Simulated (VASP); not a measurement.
SrTe (rock salt) is relaxed at rising pressure, each step from the one before. Symmetry mostly holds the structure type, and other phases were not tried. The k-mesh and, from 30 GPa, the smearing change along the series, which can leave a small step in it.

Consider the following.

```cif
data_SrTe
_chemical_formula_sum 'Sr1 Te1'
_space_group_name_H-M_alt 'P 1'
_space_group_IT_number 1
_cell_length_a 4.67721
_cell_length_b 4.67721
_cell_length_c 4.67721
_cell_angle_alpha 60.000
_cell_angle_beta 60.000
_cell_angle_gamma 60.000
loop_
_space_group_symop_operation_xyz
  'x, y, z'
loop_
_atom_site_label
_atom_site_type_symbol
_atom_site_fract_x
_atom_site_fract_y
_atom_site_fract_z
_atom_site_occupancy
Sr1 Sr 0.00000 0.00000 0.00000 1
Te1 Te 0.50000 0.50000 0.50000 1
```

Method: PBEsol GGA, VASP's PBE PAW potentials (set 64) (plane waves; VASP). Numerical set-up: 500 eV cut-off, Γ-centred meshes as listed, Gaussian smearing of 0.050 eV up to 20 GPa and first-order Methfessel–Paxton smearing of 0.1 eV at 30 and 45 GPa, potentials Sr_sv Te.

| P (GPa) | V (Å³/atom) | H − H(0) (eV/atom) | space group | k-mesh |
|---|---|---|---|---|
| 0 | 36.18 | 0.000 | Fm-3m | 7×7×7 |
| 5 | 32.39 | 1.065 | Fm-3m | 7×7×7 |
| 10 | 30.00 | 2.036 | Fm-3m | 7×7×7 |
| 20 | 26.84 | 3.800 | Fm-3m | 8×8×8 |
| 30 | 24.73 | 5.404 | Fm-3m | 11×11×11 |
| 45 | 22.49 | 7.608 | Fm-3m | 11×11×11 |

Pressures at which the relaxation failed are left out.

The compound is SrTe in the rock salt structure.
